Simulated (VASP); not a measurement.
# RbBa3 (Fm-3m) in VASP: a series of runs

Runs on RbBa3. Level: r2SCAN. Tasks: single point.

Everything below comes from runs of VASP 6.6.1. Logs are shortened: lines on timing, memory, paths and dates and some standing lists are left out, and cuts for length are marked.

**1. The cell of the first run**

The structure is cubic, space group Fm-3m (No. 225). Conventional cell: a = 10.551 Å, b = 10.551 Å, c = 10.551 Å, α = 90.00°, β = 90.00°, γ = 90.00°.

**2. Single point, r2SCAN**

Input file POSCAR:

```
RbBa3
1.0
    0.0000000000      5.2756471385      5.2756471385
    5.2756471385      0.0000000000      5.2756471385
    5.2756471385      5.2756471385      0.0000000000
Rb Ba
1 3
Direct
    0.0000000000      0.0000000000      0.0000000000
    0.5000000000      0.5000000000      0.5000000000
    0.2500000000      0.2500000000      0.2500000000
    0.7500000000      0.7500000000      0.7500000000
```

Input file INCAR.step1:

```
PREC     = Accurate       # precision mode
ENCUT    = 520            # plane-wave cutoff, eV
ISMEAR   = 1              # smearing method
SIGMA    = 0.1            # smearing width, eV
LREAL    = False          # projectors in reciprocal space
LASPH    = True           # aspherical terms in the spheres
NELM     = 100            # most SCF steps
NBANDS   = 28             # bands
GGA      = PE             # functional
ALGO     = Normal         # electronic algorithm
EDIFF    = 1E-4           # SCF threshold, eV
LWAVE    = True           # write WAVECAR
LCHARG   = False          # write CHGCAR
```

Input file INCAR.step2:

```
PREC     = Accurate       # precision mode
ENCUT    = 520            # plane-wave cutoff, eV
EDIFF    = 1E-6           # SCF threshold, eV
ISMEAR   = 1              # smearing method
SIGMA    = 0.1            # smearing width, eV
LREAL    = False          # projectors in reciprocal space
LASPH    = True           # aspherical terms in the spheres
NELM     = 100            # most SCF steps
ALGO     = Normal         # electronic algorithm
ISIF     = 2              # what is computed and relaxed
LWAVE    = False          # write WAVECAR
LCHARG   = False          # write CHGCAR
METAGGA  = R2SCAN         # meta-GGA
LMIXTAU  = True         
NBANDS   = 28             # bands
ISTART   = 1
```

Input file KPOINTS:

```
regular mesh
0
Gamma
  4 4 4
```

Potentials or basis: VASP PAW PBE potentials, release 64 (Rb_sv, Ba_sv).

Command:

```bash
> cat potpaw_PBE.64/Rb_sv/POTCAR potpaw_PBE.64/Ba_sv/POTCAR > POTCAR
> cp INCAR.step1 INCAR
> mpirun -np 1 vasp_std > vasp.out
> cp INCAR.step2 INCAR
> mpirun -np 1 vasp_std > vasp.out
```

OUTCAR:

```text
PREC = Accurate
   ENCUT = 520
   EDIFF = 1E-6
   ISMEAR = 1
   LREAL = False
   LASPH = True
   NELM = 100
   ISIF = 2
   METAGGA = R2SCAN
   ISTART = 1

 ion  position               nearest neighbor table
   1  0.000  0.000  0.000-   4 4.57   4 4.57   4 4.57   3 4.57   4 4.57   3 4.57   3 4.57   3 4.57
                             2 5.28   2 5.28   2 5.28   2 5.28   2 5.28   2 5.28
   2  0.500  0.500  0.500-   3 4.57   3 4.57   3 4.57   3 4.57   4 4.57   4 4.57   4 4.57   4 4.57
                             1 5.28   1 5.28   1 5.28   1 5.28   1 5.28   1 5.28
   3  0.250  0.250  0.250-   1 4.57   1 4.57   1 4.57   1 4.57   2 4.57   2 4.57   2 4.57   2 4.57

   4  0.750  0.750  0.750-   2 4.57   2 4.57   2 4.57   1 4.57   2 4.57   1 4.57   1 4.57   1 4.57

  LATTYP: Found a face centered cubic cell.
 ALAT       =    10.5512942770

  Lattice vectors:

 A1 = (   0.0000000000,   5.2756471385,   5.2756471385)
 A2 = (   5.2756471385,   0.0000000000,   5.2756471385)
 A3 = (   5.2756471385,   5.2756471385,   0.0000000000)

Analysis of symmetry for initial positions (statically):
=====================================================================
 Subroutine PRICEL returns:
 Original cell was already a primitive cell.

 Routine SETGRP: Setting up the symmetry group for a
 face centered cubic supercell.

 Subroutine GETGRP returns: Found 48 space group operations
 (whereof 48 operations were pure point group operations)
 out of a pool of 48 trial point group operations.

The static configuration has the point symmetry O_h .

Analysis of symmetry for dynamics (positions and initial velocities):
=====================================================================
 Subroutine PRICEL returns:
 Original cell was already a primitive cell.

 Routine SETGRP: Setting up the symmetry group for a
 face centered cubic supercell.

 Subroutine GETGRP returns: Found 48 space group operations
 (whereof 48 operations were pure point group operations)
 out of a pool of 48 trial point group operations.

The dynamic configuration has the point symmetry O_h .

 Subroutine INISYM returns: Found 48 space group operations
 (whereof 48 operations are pure point group operations),
 and found     1 'primitive' translations

----------------------------------------------------------------------------------------
[... 77 lines left out ...]
   LASPH  =      T    aspherical Exc in radial PAW
   ENCUT  =  520.0 eV  38.22 Ry    6.18 a.u.  13.87 13.87 13.87*2*pi/ulx,y,z
   NELM   =    100;   NELMIN=  2; NELMDL=  0     # of ELM steps
   EDIFF  = 0.1E-05   stopping-criterion for ELM
   LREAL  =      F    real-space projection
   EDIFFG = 0.1E-04   stopping-criterion for IOM
   NSW    =      0    number of steps for IOM
   IBRION =     -1    ionic relax: 0-MD 1-quasi-New 2-CG
   NFREE  =      0    steps in history (QN), initial steepest desc. (CG)
   ISIF   =      2    stress and relaxation
   ISYM   =      2    0-nonsym 1-usesym 2-fastsym
   POTIM  = 0.5000    time-step for ionic-motion
   TEBEG  =    0.0;   TEEND  =   0.0 temperature during run
   PSTRESS=    0.0 pullay stress
   NELECT =      39.0000    total number of electrons
   NUPDOWN=      -1.0000    fix difference up-down
   EMIN   =  10.00;   EMAX   =-10.00  energy-range for DOS
   EFERMI =   0.00;   METHOD = LEGACY
   ISMEAR =     1;   SIGMA  =   0.10  broadening in eV -4-tet -1-fermi 0-gaus
   EFERMI_NEDOS =   21; number of points for ismear=-14 and -15
   IALGO  =     38    algorithm
   IMIX   =      4    mixing-type and parameters
     AMIX     =   0.40;   BMIX     =  1.00
     AMIX_MAG =   1.60;   BMIX_MAG =  1.00
  volume/ion in A,a.u.               =      73.42       495.44
  Fermi-wavevector in a.u.,A,eV,Ry     =   0.835239  1.578372  9.491747  0.697624
  Thomas-Fermi vector in A             =   1.948764
   LORBIT       =      0    0 simple, 1 ext, 2 COOP (PROOUT), +10 PAW based schemes
   METAGGA = R2SCAN    functional components
   LHFCALC =     F    Hartree Fock is set to
   AEXX    =    0.0000 exact exchange contribution
   IVDW    =     0    specifies the selected vdW correction
   LEPSILON=     F    determine dielectric tensor
   LRPA    =     F    only Hartree local field effects (RPA)
 non-spin polarized calculation
 Methfessel and Paxton  Order N= 1 SIGMA  =   0.10
  energy-cutoff  :      520.00
  volume of cell :      293.67
 maximum number of plane-waves:      7954
   NGX = 27   NGY = 27   NGZ = 27

 number of electron      38.9999999 magnetization

 Free energy of the ion-electron system (eV)
  ---------------------------------------------------
  ext. energy  EPLUGINS =         0.00000000
  ---------------------------------------------------
  free energy    TOTEN  =       -92.64154383 eV

  energy without entropy =      -92.63406325  energy(sigma->0) =      -92.63905030

 E-fermi :   0.9973     XC(G=0):  -7.1044

 val. band max:        0.9576075331   @ k =   0.2500   0.2500   0.0000
 cond. band min:       1.0262785387   @ k =   0.2500   0.0000   0.0000
 fundamental gap:      0.0686710056
 Fermi energy:         0.9973283429

 k-point     1 :       0.0000    0.0000    0.0000
  band No.  band energies     occupation
      1     -29.4097      2.00000
      2     -29.4035      2.00000
      3     -29.2771      2.00000
      4     -28.0789      2.00000
      5     -14.1496      2.00000
      6     -14.1496      2.00000
[... 237 lines left out ...]
     27       2.4530     -0.00000
     28       3.0638      0.00000

------------------------ aborting loop because EDIFF is reached ----------------------------------------

  FORCE on cell =-STRESS in cart. coord.  units (eV):
  Direction    XX          YY          ZZ          XY          YZ          ZX
  --------------------------------------------------------------------------------------
  -------------------------------------------------------------------------------------
  Total        0.0307442      0.0307442      0.0307442     -0.0000000     -0.0000000     -0.0000000
  in kB        0.1677325      0.1677325      0.1677325     -0.0000000     -0.0000000     -0.0000000
  external PRESSURE =       0.1677325 kB  Pullay stress =       0.0000000 kB

 VOLUME and BASIS-vectors are now :
 -----------------------------------------------------------------------------
  energy-cutoff  :      520.00
  volume of cell :      293.67
      direct lattice vectors                 reciprocal lattice vectors
     0.000000000  5.275647139  5.275647139    -0.094775103  0.094775103  0.094775103
     5.275647139  0.000000000  5.275647139     0.094775103 -0.094775103  0.094775103
     5.275647139  5.275647139  0.000000000     0.094775103  0.094775103 -0.094775103

 POSITION                                       TOTAL-FORCE (eV/Angst)
 -----------------------------------------------------------------------------------
      0.00000      0.00000      0.00000         0.000000      0.000000      0.000000
      5.27565      5.27565      5.27565         0.000000      0.000000      0.000000
      2.63782      2.63782      2.63782        -0.000000     -0.000000     -0.000000
      7.91347      7.91347      7.91347         0.000000      0.000000     -0.000000
 -----------------------------------------------------------------------------------
    total drift:                               -0.000000      0.000000      0.000000

  FREE ENERGIE OF THE ION-ELECTRON SYSTEM (eV)
  ---------------------------------------------------
  free  energy   TOTEN  =       -92.6415438268 eV

  energy  without entropy=      -92.6340632548  energy(sigma->0) =      -92.63905030
```

OSZICAR.step1:

```text
N       E                     dE             d eps       ncg     rms          rms(c)
DAV:   1     0.310321672515E+03    0.31032E+03   -0.15084E+04   448   0.111E+03
DAV:   2     0.211028780513E+02   -0.28922E+03   -0.28523E+03   660   0.223E+02
DAV:   3    -0.493747394606E+01   -0.26040E+02   -0.25805E+02   596   0.719E+01
DAV:   4    -0.610543051835E+01   -0.11680E+01   -0.11650E+01   700   0.127E+01
DAV:   5    -0.612905253572E+01   -0.23622E-01   -0.23613E-01   580   0.173E+00    0.278E+00
DAV:   6    -0.611943296893E+01    0.96196E-02   -0.40271E-02   636   0.908E-01    0.170E+00
DAV:   7    -0.611893333190E+01    0.49964E-03   -0.54788E-02   560   0.114E+00    0.209E-01
DAV:   8    -0.611951030335E+01   -0.57697E-03   -0.51141E-03   592   0.286E-01    0.743E-02
DAV:   9    -0.611951859690E+01   -0.82936E-05   -0.36605E-04   436   0.834E-02
   1 F= -.61195186E+01 E0= -.61176320E+01  d E =-.565984E-02
```

It took 11 min on 1 thread of Intel Xeon 8259CL, shared host; peak memory 0.48 GiB.

What came out:

| Item | Value |
| --- | --- |
| Free energy | -92.6415 eV |
| Pressure | 0.0 GPa |
| Band gap on the k mesh | zero (an odd number of electrons rules out a gap without spin polarisation) |

Caveat: the PAW data sets were made with another functional, which shifts forces and pressure a little; spin-orbit coupling is left out, which moves the levels of the heavy elements.

**3. Single point, r2SCAN**

This run uses another cell than the first one, of 74.52 Å³/atom.

Input file POSCAR:

```
RbBa3
1.0
    0.0000000000      5.3018945712      5.3018945712
    5.3018945712      0.0000000000      5.3018945712
    5.3018945712      5.3018945712      0.0000000000
Rb Ba
1 3
Direct
    0.0000000000      0.0000000000      0.0000000000
    0.5000000000      0.5000000000      0.5000000000
    0.2500000000      0.2500000000      0.2500000000
    0.7500000000      0.7500000000      0.7500000000
```

Input file INCAR.step1:

```
SYSTEM = RbBa3
ALGO     = Normal         ! electronic algorithm
EDIFF    = 1E-4           ! SCF threshold, eV
ENCUT    = 520            ! plane-wave cutoff, eV
GGA      = PE             ! functional
ISMEAR   = 1              ! smearing method
LASPH    = .True.         ! aspherical terms in the spheres
LCHARG   = .False.        ! write CHGCAR
LREAL    = .False.        ! projectors in reciprocal space
LWAVE    = .True.         ! write WAVECAR
NBANDS   = 28             ! bands
NELM     = 100            ! most SCF steps
PREC     = Accurate       ! precision mode
SIGMA    = 0.1            ! smearing width, eV
```

Input file INCAR.step2:

```
SYSTEM = RbBa3
ALGO     = Normal         ! electronic algorithm
EDIFF    = 1E-6           ! SCF threshold, eV
ENCUT    = 520            ! plane-wave cutoff, eV
ISIF     = 2              ! what is computed and relaxed
ISMEAR   = 1              ! smearing method
ISTART   = 1            
LASPH    = .True.         ! aspherical terms in the spheres
LCHARG   = .False.        ! write CHGCAR
LMIXTAU  = .True.       
LREAL    = .False.        ! projectors in reciprocal space
LWAVE    = .False.        ! write WAVECAR
METAGGA  = R2SCAN         ! meta-GGA
NBANDS   = 28             ! bands
NELM     = 100            ! most SCF steps
PREC     = Accurate       ! precision mode
SIGMA    = 0.1            ! smearing width, eV
```

Input file KPOINTS:

```
k-points
0
Gamma
  4 4 4
  0 0 0
```

Potentials or basis: VASP PAW PBE potentials, release 64 (Rb_sv, Ba_sv).

Command:

```bash
> cat potpaw_PBE.64/Rb_sv/POTCAR potpaw_PBE.64/Ba_sv/POTCAR > POTCAR
> cp INCAR.step1 INCAR
> mpirun -np 1 vasp_std > vasp.out
> cp INCAR.step2 INCAR
> mpirun -np 1 vasp_std > vasp.out
```

Run time: 12 min. Hardware: 1 thread of Intel Xeon 8259CL, shared host; peak memory 0.48 GiB.

The run converged. Its results:

| Property | Result |
| --- | --- |
| Free energy | -92.6407 eV |
| Pressure | -0.1 GPa |
| Band gap on the k mesh | zero (an odd number of electrons rules out a gap without spin polarisation) |

Levels at points of the mesh, in eV from the Fermi level:
```
           k point  band 16  band 17  band 18  band 19  band 20  band 21  band 22  band 23
(0.00, 0.00, 0.00)   -12.66    -2.66    -0.12    -0.12     0.45     0.45     0.45     0.70
(0.50, 0.00, 0.00)   -12.66    -1.47    -1.18     0.25     0.25     0.51     0.55     0.55
(0.50, 0.50, 0.00)   -12.66    -1.08    -0.91    -0.58    -0.52     0.81     0.83     0.83
```

Caveat: the PAW data sets were made with another functional, which shifts forces and pressure a little; spin-orbit coupling is left out, which moves the levels of the heavy elements.
